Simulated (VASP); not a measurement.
# CoICl in VASP: single point with PBE

Aim: the single point of CoICl with PBE.

Everything below comes from runs of VASP 6.6.1. Logs are shortened: lines on timing, memory, paths and dates and some standing lists are left out, and cuts for length are marked.

## Step 1: The cell of the first run

The cell holds a slab with vacuum, 3 atoms: a = 3.585 Å, b = 3.585 Å, c = 18.479 Å, α = 90.00°, β = 90.00°, γ = 120.00°.

## Step 2: Single point, PBE, collinear spin, ferromagnetic start

Contents of INCAR:

```
ALGO = Normal
EDIFF = 1E-6
ENCUT = 520
GGA = PE
ISIF = 2
ISMEAR = -1
ISPIN = 2
LASPH = True
LCHARG = False
LMAXMIX = 4
LORBIT = 11
LREAL = False
LWAVE = False
MAGMOM = 0 3 0
NBANDS = 22
NELM = 150
PREC = Accurate
SIGMA = 0.05
```

Contents of KPOINTS:

```
k-points
0
Gamma
  12 12 1
```

Contents of POSCAR:

```
CoICl
1.0
    3.5852010000      0.0000000000      0.0000000000
   -1.7926005000      3.1048751437      0.0000000000
    0.0000000000      0.0000000000     18.4793226439
I Co Cl
1 1 1
Direct
    0.6666666667      0.3333333333      0.4199315618
    0.0000000000      0.0000000000      0.5157632026
    0.3333333333      0.6666666667      0.5829874210
```

Potentials or basis: VASP PAW PBE potentials, release 64 (I, Co, Cl).

Run with:

```sh
$ cat potpaw_PBE.64/I/POTCAR potpaw_PBE.64/Co/POTCAR potpaw_PBE.64/Cl/POTCAR > POTCAR
$ mpirun -np 1 vasp_std > vasp.out
```

OUTCAR:

```text
EDIFF = 1E-6
   ENCUT = 520
   GGA = PE
   ISIF = 2
   ISMEAR = -1
   ISPIN = 2
   LASPH = True
   LORBIT = 11
   LREAL = False
   NELM = 150
   PREC = Accurate

 ion  position               nearest neighbor table
   1  0.667  0.333  0.420-   2 2.72   2 2.72   2 2.72
   2  0.000  0.000  0.516-   3 2.41   3 2.41   3 2.41   1 2.72   1 2.72   1 2.72
   3  0.333  0.667  0.583-   2 2.41   2 2.41   2 2.41

  LATTYP: Found a hexagonal cell.
 ALAT       =     3.5852010000
 C/A-ratio  =     5.1543337860

  Lattice vectors:

 A1 = (   3.5852010000,   0.0000000000,   0.0000000000)
 A2 = (  -1.7926005000,   3.1048751437,   0.0000000000)
 A3 = (   0.0000000000,   0.0000000000,  18.4793226439)

Analysis of symmetry for initial positions (statically):
=====================================================================
 Subroutine PRICEL returns:
 Original cell was already a primitive cell.

 Routine SETGRP: Setting up the symmetry group for a
 hexagonal supercell.

 Subroutine GETGRP returns: Found  6 space group operations
 (whereof  6 operations were pure point group operations)
 out of a pool of 24 trial point group operations.

The static configuration has the point symmetry C_3v.

Analysis of symmetry for dynamics (positions and initial velocities):
=====================================================================
 Subroutine PRICEL returns:
 Original cell was already a primitive cell.

 Routine SETGRP: Setting up the symmetry group for a
 hexagonal supercell.

 Subroutine GETGRP returns: Found  6 space group operations
 (whereof  6 operations were pure point group operations)
 out of a pool of 24 trial point group operations.

The dynamic configuration has the point symmetry C_3v.

Analysis of structural, dynamic, and magnetic symmetry:
=====================================================================
 Subroutine PRICEL returns:
 Original cell was already a primitive cell.

 Routine SETGRP: Setting up the symmetry group for a
 hexagonal supercell.

 Subroutine GETGRP returns: Found  6 space group operations
 (whereof  6 operations were pure point group operations)
 out of a pool of 24 trial point group operations.

The overall configuration has the point symmetry C_3v.

 Subroutine INISYM returns: Found  6 space group operations
 (whereof  6 operations are pure point group operations),
 and found     1 'primitive' translations

----------------------------------------------------------------------------------------

                                     Primitive cell

  volume of cell :     205.7045

  direct lattice vectors                    reciprocal lattice vectors
     3.585201000  0.000000000  0.000000000     0.278924389  0.161037071  0.000000000
    -1.792600500  3.104875144  0.000000000     0.000000000  0.322074143  0.000000000
     0.000000000  0.000000000 18.479322644     0.000000000  0.000000000  0.054114538

  length of vectors
     3.585201000  3.585201000 18.479322644     0.322074143  0.322074143  0.054114538

  position of ions in fractional coordinates (direct lattice)
     0.666666667  0.333333333  0.419931562
     0.000000000  0.000000000  0.515763203
     0.333333333  0.666666667  0.582987421

  ion indices of the primitive-cell ions
   primitive index   ion index
                 1           1
                 2           2
                 3           3

----------------------------------------------------------------------------------------

 KPOINTS: k-points

Automatic generation of k-mesh.
 Grid dimensions read from file:
 generate k-points for:   12   12    1

 Generating k-lattice:

  Cartesian coordinates                     Fractional coordinates (reciprocal lattice)
     0.023243699  0.013419756  0.000000000     0.083333333  0.000000000  0.000000000
     0.000000000  0.026839512  0.000000000     0.000000000  0.083333333  0.000000000
     0.000000000  0.000000000  0.054114538     0.000000000  0.000000000  1.000000000

  Length of vectors
     0.026839512  0.026839512  0.054114538

  Shift w.r.t. Gamma in fractional coordinates (k-lattice)
     0.000000000  0.000000000  0.000000000

 Subroutine IBZKPT returns following result:
 ===========================================

 Found     19 irreducible k-points:

 Following reciprocal coordinates:
            Coordinates               Weight
  0.000000  0.000000  0.000000      1.000000
  0.083333 -0.000000  0.000000      6.000000
  0.166667 -0.000000  0.000000      6.000000
  0.250000  0.000000  0.000000      6.000000
  0.333333 -0.000000  0.000000      6.000000
  0.416667 -0.000000  0.000000      6.000000
[... 11 lines left out ...]
  0.333333  0.250000  0.000000     12.000000
  0.333333  0.333333  0.000000      2.000000
   k-points           NKPTS =     19   k-points in BZ     NKDIM =     19   number of bands    NBANDS=     22
   number of dos      NEDOS =    301   number of ions     NIONS =      3
   total plane-waves  NPLWV = 109760
   dimension x,y,z NGX =    28 NGY =   28 NGZ =  140
   dimension x,y,z NGXF=    56 NGYF=   56 NGZF=  280
   ions per type =               1   1   1
   NGX,Y,Z   is equivalent  to a cutoff of  12.98, 12.98, 12.59 a.u.
   NGXF,Y,Z  is equivalent  to a cutoff of  25.97, 25.97, 25.19 a.u.
 SYSTEM =  unknown system
   PREC   = accura    normal or accurate (medium, high low for compatibility)
   ISTART =      0    job   : 0-new  1-cont  2-samecut
   ICHARG =      2    charge: 1-file 2-atom 10-const
   ISPIN  =      2    spin polarized calculation?
   LNONCOLLINEAR =      F non collinear calculations
   LSORBIT =      F    spin-orbit coupling
   LASPH  =      T    aspherical Exc in radial PAW
   ENCUT  =  520.0 eV  38.22 Ry    6.18 a.u.   6.67  6.67 34.36*2*pi/ulx,y,z
   NELM   =    150;   NELMIN=  2; NELMDL= -5     # of ELM steps
   EDIFF  = 0.1E-05   stopping-criterion for ELM
   LREAL  =      F    real-space projection
   EDIFFG = 0.1E-04   stopping-criterion for IOM
   NSW    =      0    number of steps for IOM
   IBRION =     -1    ionic relax: 0-MD 1-quasi-New 2-CG
   NFREE  =      0    steps in history (QN), initial steepest desc. (CG)
   ISIF   =      2    stress and relaxation
   ISYM   =      2    0-nonsym 1-usesym 2-fastsym
   POTIM  = 0.5000    time-step for ionic-motion
   TEBEG  =    0.0;   TEEND  =   0.0 temperature during run
   PSTRESS=    0.0 pullay stress
   NELECT =      23.0000    total number of electrons
   NUPDOWN=      -1.0000    fix difference up-down
   EMIN   =  10.00;   EMAX   =-10.00  energy-range for DOS
   EFERMI =   0.00;   METHOD = LEGACY
   ISMEAR =    -1;   SIGMA  =   0.05  broadening in eV -4-tet -1-fermi 0-gaus
   EFERMI_NEDOS =   21; number of points for ismear=-14 and -15
   IALGO  =     38    algorithm
   IMIX   =      4    mixing-type and parameters
     AMIX     =   0.40;   BMIX     =  1.00
     AMIX_MAG =   1.60;   BMIX_MAG =  1.00
  volume/ion in A,a.u.               =      68.57       462.72
  Fermi-wavevector in a.u.,A,eV,Ry     =   0.788684  1.490396  8.463123  0.622022
  Thomas-Fermi vector in A             =   1.893675
   LORBIT       =     11    0 simple, 1 ext, 2 COOP (PROOUT), +10 PAW based schemes
   GGA     = PE    functional components
   LHFCALC =     F    Hartree Fock is set to
   AEXX    =    0.0000 exact exchange contribution
   IVDW    =     0    specifies the selected vdW correction
   LEPSILON=     F    determine dielectric tensor
   LRPA    =     F    only Hartree local field effects (RPA)
 spin polarized calculation
  energy-cutoff  :      520.00
  volume of cell :      205.70
 maximum number of plane-waves:      5583
 NGX is ok and might be reduce to    28
   NGX = 13   NGY = 13   NGZ = 69

 number of electron      22.9999999 magnetization       2.6120727

 Free energy of the ion-electron system (eV)
  ---------------------------------------------------
  ext. energy  EPLUGINS =         0.00000000
  ---------------------------------------------------
  free energy    TOTEN  =       -10.99497222 eV

  energy without entropy =      -10.95971888  energy(sigma->0) =      -10.97734555

 E-fermi :  -1.7521     XC(G=0):  -3.7473

 val. band max:       -1.7714270102   @ k =   0.2500   0.0000   0.0000
 cond. band min:      -1.7482447867   @ k =   0.4167   0.1667   0.0000
 fundamental gap:      0.0231822235
 Fermi energy:        -1.7520795499

 spin component 1

 k-point     1 :       0.0000    0.0000    0.0000
  band No.  band energies     occupation
      1     -17.7329      1.00000
      2     -15.6042      1.00000
      3      -7.3194      1.00000
      4      -6.0461      1.00000
      5      -6.0461      1.00000
      6      -4.8163      1.00000
[... 14 lines left out ...]
     21       6.0678      0.00000
     22       6.7930      0.00000
[... 426 lines left out ...]
 k-point    19 :       0.3333    0.3333    0.0000
  band No.  band energies     occupation
      1     -17.1482      1.00000
      2     -14.1828      1.00000
      3      -7.1512      1.00000
      4      -6.8631      1.00000
      5      -6.6108      1.00000
      6      -5.8954      1.00000
[... 14 lines left out ...]
     21       8.0042      0.00000
     22       8.1701      0.00000
 Fermi energy:        -1.7520795499

 spin component 2

 k-point     1 :       0.0000    0.0000    0.0000
  band No.  band energies     occupation
      1     -17.5462      1.00000
      2     -15.4948      1.00000
      3      -7.0246      1.00000
      4      -5.0847      1.00000
      5      -5.0847      1.00000
      6      -4.4324      1.00000
[... 14 lines left out ...]
     21       6.2710      0.00000
     22       6.9278      0.00000
[... 427 lines left out ...]
  band No.  band energies     occupation
      1     -16.9464      1.00000
      2     -14.0668      1.00000
      3      -6.9405      1.00000
      4      -6.5532      1.00000
      5      -6.4026      1.00000
      6      -5.7307      1.00000
[... 14 lines left out ...]
     21       8.0842      0.00000
     22       8.3670      0.00000

------------------------ aborting loop because EDIFF is reached ----------------------------------------

  FORCE on cell =-STRESS in cart. coord.  units (eV):
  Direction    XX          YY          ZZ          XY          YZ          ZX
  --------------------------------------------------------------------------------------
  -------------------------------------------------------------------------------------
  Total        1.8282037      1.8282037     -0.0427076      0.0000000      0.0000000      0.0000000
  in kB       14.2393925     14.2393925     -0.3326384      0.0000000      0.0000000      0.0000000
  external PRESSURE =       9.3820488 kB  Pullay stress =       0.0000000 kB

 VOLUME and BASIS-vectors are now :
 -----------------------------------------------------------------------------
  energy-cutoff  :      520.00
  volume of cell :      205.70
      direct lattice vectors                 reciprocal lattice vectors
     3.585201000  0.000000000  0.000000000     0.278924389  0.161037071  0.000000000
    -1.792600500  3.104875144  0.000000000     0.000000000  0.322074143  0.000000000
     0.000000000  0.000000000 18.479322644     0.000000000  0.000000000  0.054114538

 POSITION                                       TOTAL-FORCE (eV/Angst)
 -----------------------------------------------------------------------------------
      1.79260      1.03496      7.76005        -0.000000     -0.000000      0.004033
      0.00000      0.00000      9.53095         0.000000     -0.000000      0.011817
     -0.00000      2.06992     10.77321        -0.000000      0.000000     -0.015850
 -----------------------------------------------------------------------------------
    total drift:                                0.000000      0.000000      0.000501

  FREE ENERGIE OF THE ION-ELECTRON SYSTEM (eV)
  ---------------------------------------------------
  free  energy   TOTEN  =       -10.9949722209 eV

  energy  without entropy=      -10.9597188842  energy(sigma->0) =      -10.97734555

 total charge

# of ion       s       p       d       tot
------------------------------------------
    1        1.523   2.748   0.040   4.310
    2        0.299   0.319   7.210   7.828
    3        1.600   3.502   0.000   5.102
--------------------------------------------------
tot          3.422   6.569   7.249  17.240

 magnetization (x)

# of ion       s       p       d       tot
------------------------------------------
    1        0.010   0.089   0.003   0.102
    2        0.012   0.009   2.208   2.230
    3        0.010   0.135   0.000   0.145
--------------------------------------------------
tot          0.032   0.234   2.211   2.477
```

Wall time 3.5 min (1 thread of AMD EPYC 9R45 (Zen 5), shared host); peak memory 0.45 GiB.

What came out:

* Free energy: -10.9950 eV
* Largest force: 0.016 eV/Å
* Net moment: 2.61 μB per cell
* Site moments: I +0.10; Co +2.23; Cl +0.14 μB
* Valence electrons inside the program's atomic spheres: I 4.31; Co 7.83; Cl 5.10

Forces on the atoms (eV/Å):
```
I    0.000  0.000  0.004
Co   0.000  0.000  0.012
Cl   0.000  0.000 -0.016
```

Levels at points of the mesh, in eV from the Fermi level:
Spin up:
```tsv
k point	band 9	band 10	band 11	band 12	band 13	band 14	band 15	band 16	band 17	band 18
(0.00, 0.00, 0.00)	-2.11	-1.36	-1.36	0.50	0.50	3.52	4.72	5.29	5.78	6.42
(0.50, 0.00, 0.00)	-2.54	-1.79	-1.75	-0.61	-0.21	3.34	5.16	6.34	6.74	8.13
```
Spin down:
```tsv
k point	band 8	band 9	band 10	band 11	band 12	band 13
(0.00, 0.00, 0.00)	-0.71	-0.50	-0.50	-0.06	1.76	1.76
(0.50, 0.00, 0.00)	-1.96	-0.73	-0.12	0.06	1.41	1.52
```

Caveat: there is no dipole correction, which matters where the two faces differ; spin-orbit coupling is left out, which moves the levels of the heavy elements; semilocal functionals often make such compounds metallic where correlation or magnetic order opens a gap, which also shifts bond lengths. With open d or f shells a metallic result of PBE can be an artefact of self-interaction; +U or a hybrid may open a gap.
